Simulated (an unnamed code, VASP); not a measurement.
# Cross-check of TeWS between VASP and the unnamed code, part 3 of 3

Wanted: the spread between two codes on one cell, functional and k mesh. The cell is taken from a series of runs on this material, whose earlier steps may have relaxed, scaled, displaced or heated it; both programs get it as it stands.

VASP 6.6.1 and the unnamed code.

So far: Starting point; VASP: zone-centre phonons, PBEsol, pair 1; the unnamed code: zone-centre phonons, PBEsol, pair 1; Side by side; VASP: zone-centre phonons, PBEsol, pair 2; the unnamed code: zone-centre phonons, PBEsol, pair 2.

### 8. VASP: zone-centre phonons, PBEsol, pair 3

Level of this step: PBEsol, no spin polarisation; plane waves and PAW (W, S, Te) (VASP).

Second derivatives magnify differences that forces hide, and they need a tight electronic threshold.

The input, INCAR:

```
SYSTEM = TeWS
PREC = Accurate
ENCUT = 600
EDIFF = 1E-08
NELM = 120
ISMEAR = 0
SIGMA = 0.01
LREAL = .FALSE.
ALGO = Normal
GGA = PS
NBANDS = 15
LASPH = .TRUE.
LORBIT = 11
LWAVE = .FALSE.
LCHARG = .FALSE.
ISIF = 2
IBRION = 8
GGA_COMPAT = .FALSE.
EFERMI = MIDGAP
NELMDL = -8
KPAR = 2
```

The input, POSCAR:

```
TeWS
1.0
    3.2501034840      0.0000000000      0.0000000000
   -1.6250517420      2.8721144715      0.0000000000
    0.0000000000      0.0000000000     30.4000000000
W S Te
1 1 1
Direct
    0.3343065115      0.6686130230      0.3325655645
    0.6660557171      0.3321114342      0.3815722137
    0.6663044381      0.3326088761      0.2694148533
```

The input, KPOINTS:

```
Automatic mesh
0
Gamma
9 9 1
0 0 0
```

Potentials, in the order of the species: W, S and Te (PBE family, release 64).

Started as:

```sh
mpirun -np 2 vasp_std
```

Numbers of over 12 decimals in the logs are rounded to 6 here.

What it wrote:

```text
[... set-up lines as in an earlier step ...]
 entering main loop
       N       E                     dE             d eps       ncg     rms          rms(c)
DAV:   1     0.135716701953E+03    0.13572E+03   -0.60068E+03   750   0.942E+02
DAV:   2    -0.668506288910E+01   -0.14240E+03   -0.13121E+03  1263   0.157E+02
DAV:   3    -0.236447267470E+02   -0.16960E+02   -0.16785E+02  1051   0.680E+01
DAV:   4    -0.240657255287E+02   -0.42100E+00   -0.41870E+00  1019   0.136E+01
[...]
DAV:  30    -0.229707385601E+02   -0.10726E-06   -0.39596E-11   627   0.878E-05    0.878E-05
DAV:  31    -0.229707385916E+02   -0.31525E-07    0.52195E-10   781   0.727E-05    0.481E-05
DAV:  32    -0.229707385991E+02   -0.74942E-08    0.78296E-10   704   0.406E-05
   1 F= -.22970739E+02 E0= -.22970739E+02  d E =0.000000E+00
 Linear response reoptimize wavefunctions to high precision
DAV:   1    -0.229707386026E+02   -0.35193E-08    0.83426E-10   774   0.165E-05
DAV:   2    -0.229707386026E+02   -0.27285E-10    0.83655E-10   704   0.638E-06
 Linear response DOF=           9
 Linear response progress:
[...]
RMM:  10    -0.341456963578E-01    0.74982E-07   -0.63123E-09  1403   0.231E-05    0.206E-05
RMM:  11    -0.341456620168E-01    0.34341E-07   -0.10080E-08  1360   0.107E-05    0.611E-06
RMM:  12    -0.341456536339E-01    0.83829E-08   -0.12867E-08  1309   0.595E-06    0.158E-06
 first order change of Fermi-energy   0.33937E+00
 force on displaced ion       3 direction 2 :  -0.000  -7.109  -0.199
 Linear response progress:
  Degree of freedom:   9/  9
       N       E                     dE             d eps       ncg     rms          rms(c)
RMM:   1    -0.949381003569E-01   -0.94938E-01    0.49452E-02  1789   0.113E+00
RMM:   2    -0.942381823895E-01    0.69992E-03   -0.21842E-03  1215   0.300E-01    0.233E-01
RMM:   3    -0.940691142730E-01    0.16907E-03   -0.46521E-04  1250   0.125E-01    0.194E-01
RMM:   4    -0.940802094266E-01   -0.11095E-04   -0.23214E-04  1279   0.691E-02    0.725E-02
[...]
RMM:  17    -0.940848574134E-01   -0.27048E-07   -0.13105E-07  1444   0.372E-05    0.742E-06
RMM:  18    -0.940848719729E-01   -0.14559E-07   -0.32954E-08  1451   0.285E-05    0.635E-06
RMM:  19    -0.940848782478E-01   -0.62750E-08   -0.36483E-08  1283   0.110E-05    0.343E-06
 first order change of Fermi-energy   0.27724E+00
 force on displaced ion       3 direction 3 :  -0.000  -0.203 -14.135
 Linear response finished
```

From OUTCAR (step 8):

```text
  Total        1.4754271      0.1029806     -0.1185462      0.0000000     -0.0010488      0.0000000
  in kB        8.3302078      0.5814244     -0.6693074      0.0000000     -0.0059216      0.0000000
  external PRESSURE =       2.7474416 kB  Pullay stress =       0.0000000 kB

 POSITION                                       TOTAL-FORCE (eV/Angst)
 -----------------------------------------------------------------------------------
      0.00000      1.92033     10.10999        -0.000000      0.000061     -0.008128
      1.62505      0.95386     11.59980         0.000000     -0.000266     -0.027543
      1.62505      0.95529      8.19021        -0.000000      0.000205      0.035671
 -----------------------------------------------------------------------------------
    total drift:                               -0.000000      0.000147     -0.000118

[... 1 part as in an earlier step ...]

[... 1 further part left out ...]
```

### 9. The unnamed code: zone-centre phonons, PBEsol, pair 3

The same cell, functional and mesh now go to the unnamed code, which takes its cutoff from its data sets.

The cell is taken from a series of runs on this material, whose earlier steps may have relaxed, scaled, displaced or heated it; both programs get it as it stands.

The input, input.yaml:

```yaml
crystal:
  lattice:
    - [3.250103484, 0.0, 0.0]
    - [-1.625051742, 2.8721144715, 0.0]
    - [0.0, 0.0, 30.4]
  atoms:
    - { symbol: W, position: [0.3343065115, 0.668613023, 0.3325655645] }
    - { symbol: S, position: [0.6660557171, 0.3321114342, 0.3815722137] }
    - { symbol: Te, position: [0.6663044381, 0.3326088761, 0.2694148533] }
  periodic: [true, true, false]
kpoints:
  mp_grid: { grid: [9, 9, 1] }
hamiltonian:
  xc: pbesol
  pseudopotentials: { kind: paw, paw: { folder: soft_1 }, xc_functional: pbe }
scf:
  occupations: { method: fixed }
output:
  eigenvalues: true
phonons:
  method: dfpt
```

Started as:

```sh
dft run input.yaml --threads 4 --pin off --max-ram 16384MiB --backend cpu --events-out ev --progress --plain --runs-dir out
```

What it wrote:

```text
[...]
Crystal: 3 atoms, lattice volume = 283.774 Å³
Basis set: ecut = 420 eV, 5661 PW (Γ), exchange–correlation on 48×48×432 points (8 copies of the dense FFT grid, shifted against one another)
Bands: 22, of which v1, the nominal top of the filled ones, is band 18 counted from 1 (17 counted from 0)
Symmetry: 2 space group operations
k-points: 25 of 81 (time reversal used)
[...]
k-point 2: bands = [... 14 lower, -7.6915, -7.0472, -5.9892, -5.7253, -3.4338, -2.2982, -2.0932, -0.9744]
  k-point 24: bands = [... 14 lower, -8.6227, -7.8658, -6.8759, -5.7086, -3.6632, -2.3436, -2.0802, -0.7896]
  ° read free of the cell's end (the report's vacuum.weakly_bound_levels)
[...]
ASR residual: 1.407e-4 → 0.000e0 eV/Å²; symmetrization residual: 3.414e-5 eV/Å²
  ASR residual per site (eV/Å²): 1.41e-4 1.10e-4 5.14e-5
  Γ frequencies (cm⁻¹): 0.00 0.00 0.00 152.50 153.57 218.19 320.28 324.58 400.84
[...]
[key lines of the parts left out:]
SCF converged after 14 iterations
Free energy (F): -18045.288322 eV
Fermi energy:    -5.160015 eV
```

Elapsed: 39 s, on 4 threads of Arm Neoverse V2, shared host; peak memory 1 GiB.

### 10. Side by side

What differs besides the data sets and the points named for the pairs above, as far as they apply: the data sets hold 36 valence electrons in the unnamed code (on its PAW soft_1 files) and 18 in VASP. Total energies have different zeros and are not compared.

Both answers:

```
             quantity  unnamed  VASP  difference
optical mode 1 (cm⁻¹)   152.5  152.5     +0.03 %
optical mode 2 (cm⁻¹)   153.6  153.5     +0.04 %
optical mode 3 (cm⁻¹)   218.2  218.9     -0.31 %
optical mode 4 (cm⁻¹)   320.3  321.8     -0.48 %
optical mode 5 (cm⁻¹)   324.6  326.2     -0.50 %
optical mode 6 (cm⁻¹)   400.8  404.0     -0.79 %
```

Modes are paired by rising frequency, not by their patterns, so a pair may set unlike modes beside each other; they are those without the splitting of longitudinal modes. Where the cell holds vacuum, a pressure given here is an average over it and none of the material.

### 11. Summary of results

```
r.m.s. difference of the optical zone-centre modes, each program's sorted by frequency (zone-centre phonons, PBEsol, pair 1) : 1.7 cm⁻¹
difference in optical mode 6 (zone-centre phonons, PBEsol, pair 1)                                                           : -0.8 %
r.m.s. difference of the optical zone-centre modes, each program's sorted by frequency (zone-centre phonons, PBEsol, pair 2) : 1.6 cm⁻¹
difference in optical mode 6 (zone-centre phonons, PBEsol, pair 2)                                                           : -0.8 %
r.m.s. difference of the optical zone-centre modes, each program's sorted by frequency (zone-centre phonons, PBEsol, pair 3) : 1.6 cm⁻¹
difference in optical mode 6 (zone-centre phonons, PBEsol, pair 3)                                                           : -0.8 %
```

The r.m.s. difference of the optical zone-centre modes, each program's sorted by frequency is 1.7 cm⁻¹ (zone-centre phonons, PBEsol, pair 1). The data sets hold unlike numbers of valence electrons (36 in the unnamed code and 18 in VASP), so part of the differences may come from the potentials. Among the rows given in per cent, the largest difference of the zone-centre phonons, PBEsol, pair 1 pair is in optical mode 6, -0.8 %. Among the rows given in per cent, the largest difference of the zone-centre phonons, PBEsol, pair 2 pair is in optical mode 6, -0.8 %. Among the rows given in per cent, the largest difference of the zone-centre phonons, PBEsol, pair 3 pair is in optical mode 6, -0.8 %. Such differences can come from data sets, numerical settings and the points named under the comparisons, not from the functional's error against experiment.

[Lines on the potential files, build, host, timing and source positions are cut from VASP's logs without a mark.]

[Logs are printed without paths, hosts, clocks, repeated set-up lines and the standing remarks that a program may print on its own settings, such as how far it seeks lower states.]

[Hosts, paths, dates, database ids (printed as entryN), source tags and the programs' standing remarks are cut or masked in the printed files.]

[VASP runs that did not converge can be left out without a line of their own.]
